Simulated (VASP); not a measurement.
```xyz
2
Lattice="0.0000 2.6405 2.6405 2.7505 0.0000 2.6405 2.7505 2.6405 0.0000" Properties=species:S:1:pos:R:3 pbc="T T T"
Ga     0.0000     0.0000     0.0000
P      1.3752     1.3202     1.3202
```

Computed with PBE GGA, VASP's PBE PAW potentials (set 64) (plane waves; VASP). Numerical set-up: 480 eV cut-off, 8×8×8 Γ-centred mesh, Gaussian smearing of 0.050 eV, potentials Ga_d P.

**Question.** Predict the energy per atom (σ→0), pressure.

**Answer.** 
- energy per atom (σ→0) = -4.519 eV/atom
- pressure = 7.70 GPa

The compound is GaP in the zinc blende structure. This cell was strained or had an atom moved on purpose.
